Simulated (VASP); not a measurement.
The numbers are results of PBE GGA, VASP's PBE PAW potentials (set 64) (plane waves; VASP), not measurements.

The input files of a VASP run:

**POSCAR**
```
GaP
1.0
  0.0000000000   2.7258100000   2.7258100000
  2.7258100000   0.0000000000   2.7258100000
  2.7258100000   2.7258100000   0.0000000000
Ga P
1 1
Cart
  0.0000000000   0.0000000000   0.0000000000
  1.3629050000   1.3629050000   1.3629050000
```

INCAR:
```
SYSTEM  =  GaP
PREC  =  Normal; ENCUT  =  500; LREAL  =  .FALSE.
LASPH  =  .TRUE.; NBANDS  =  88
EDIFF  =  1E-8; NELM  =  1; ALGO  =  Exact
ISMEAR  =  0; SIGMA  =  0.01
GGA  =  PE
LWAVE  =  .TRUE.; LCHARG  =  .FALSE.
LOPTICS  =  .TRUE.
```

**KPOINTS**
```
Automatic mesh
0
gamma
 4 4 4
```

POTCAR, in this order: Ga_d_GW P_GW (PBE.64 set). Program: vasp_std. Read from the step before: WAVECAR.

Output of the run:

OUTCAR:
```
 ion  position               nearest neighbor table
   1  0.000  0.000  0.000-   2 2.36   2 2.36   2 2.36   2 2.36
   2  0.250  0.250  0.250-   1 2.36   1 2.36   1 2.36   1 2.36
  LATTYP: Found a face centered cubic cell.
 ALAT       =     5.4516200000
 Subroutine PRICEL returns:
 Original cell was already a primitive cell.
 Subroutine GETGRP returns: Found 24 space group operations
The static configuration has the point symmetry T_d .
The dynamic configuration has the point symmetry T_d .
 Subroutine INISYM returns: Found 24 space group operations
 Subroutine IBZKPT returns following result:
 Found      8 irreducible k-points:

 Following reciprocal coordinates:
            Coordinates               Weight
  0.000000  0.000000  0.000000      1.000000
  0.250000  0.000000  0.000000      8.000000
  0.500000  0.000000  0.000000      4.000000
  0.250000  0.250000  0.000000      6.000000
  0.500000  0.250000  0.000000     24.000000
 -0.250000  0.250000  0.000000     12.000000
  0.500000  0.500000  0.000000      3.000000
 -0.250000  0.500000  0.250000      6.000000
   k-points           NKPTS =      8   k-points in BZ     NKDIM =      8   number of bands    NBANDS=     88
   number of dos      NEDOS =    301   number of ions     NIONS =      2
   total plane-waves  NPLWV =  13824
   dimension x,y,z NGX =    24 NGY =   24 NGZ =   24
   dimension x,y,z NGXF=    48 NGYF=   48 NGZF=   48
   ions per type =               1   1
   PREC   = normal    normal or accurate (medium, high low for compatibility)
   ISTART =      1    job   : 0-new  1-cont  2-samecut
   ICHARG =      0    charge: 1-file 2-atom 10-const
   ISPIN  =      1    spin polarized calculation?
   LNONCOLLINEAR =      F non collinear calculations
   LSORBIT =      F    spin-orbit coupling
   INIWAV =      1    electr: 0-lowe 1-rand  2-diag
   ENCUT  =  500.0 eV  36.75 Ry    6.06 a.u.   7.03  7.03  7.03*2*pi/ulx,y,z
   NELM   =      1;   NELMIN=  2; NELMDL=  0     # of ELM steps
   EDIFF  = 0.1E-07   stopping-criterion for ELM
...
```

File OSZICAR:
```
       N       E                     dE             d eps       ncg     rms          rms(c)
DIA:   1    -0.895917120842E+01   -0.89592E+01    0.00000E+00     0   0.000E+00
   1 F= -.89591712E+01 E0= -.89591712E+01  d E =-.447669E-96
 imaginary and real dielectric function
```

**OUTCAR**
```


 plasma frequency squared (from intraband transitions) (eV^2)
  --------------------------------------------------------------------------------------
       0.000      -0.000       0.000
      -0.000       0.000      -0.000
       0.000      -0.000       0.000

 plasma frequency squared (from interband transitions, int dw w eps(2)(w)) (eV^2)
  --------------------------------------------------------------------------------------
     452.083       0.000      -0.000      -0.000       0.000       0.000
      -0.000       0.000     452.083       0.000      -0.000       0.000
       0.000      -0.000      -0.000      -0.000     452.083       0.000
```
(Selected blocks of OUTCAR.)

**OUTCAR**
```
 val. band max:        4.3983849484   @ k =   0.0000   0.0000   0.0000

 cond. band min:       6.0280113708   @ k =   0.5000   0.5000   0.0000



 k-point     1 :       0.0000    0.0000    0.0000
  band No.  band energies     occupation
      1     -10.1921      2.00000
      2     -10.1921      2.00000
      3     -10.1921      2.00000
      4     -10.0943      2.00000
      5     -10.0943      2.00000
      6      -8.0965      2.00000
      7       4.3984      2.00000
      8       4.3984      2.00000
      9       4.3984      2.00000
     10       6.2084      0.00000
     11       8.2561      0.00000
     12       8.2561      0.00000
     13       8.2562      0.00000
     14      13.2012      0.00000
     15      14.1036      0.00000
     16      14.1036      0.00000
     17      16.8152      0.00000
     18      16.8152      0.00000
     19      16.8152      0.00000
     20      20.2338      0.00000
     21      28.6179      0.00000
     22      28.6179      0.00000
     23      28.6179      0.00000
     24      31.5345      0.00000
     25      31.5345      0.00000
     26      31.6259      0.00000
     27      31.6259      0.00000
     28      31.6259      0.00000
     29      33.8813      0.00000
     30      33.8813      0.00000
     31      33.8813      0.00000
     32      42.5417      0.00000
     33      43.3606      0.00000
     34      43.3606      0.00000
     35      44.2510      0.00000
     36      44.2510      0.00000
     37      44.2510      0.00000
     38      47.0342      0.00000
     39      47.0342      0.00000
     40      47.0342      0.00000
     41      48.0821      0.00000
     42      49.0524      0.00000
     43      49.0524      0.00000
     44      49.0524      0.00000
     45      49.5253      0.00000
     46      49.5253      0.00000
     47      49.5253      0.00000
     48      50.1498      0.00000
     49      50.1498      0.00000
     50      50.1498      0.00000
     51      51.1256      0.00000
     52      51.1256      0.00000
...
```

This step starts from the orbitals of the step before and diagonalises the Hamiltonian once, to get many empty bands; it does not itself iterate the density to self-consistency.

The structure comes from a computed database's GaP entry (F-43m); how it stands against other phases isn't given here. The cell was not relaxed at this level. The k-mesh is coarse (spacing up to 0.50 per Å, 2π included), so the numbers may not be converged in it.
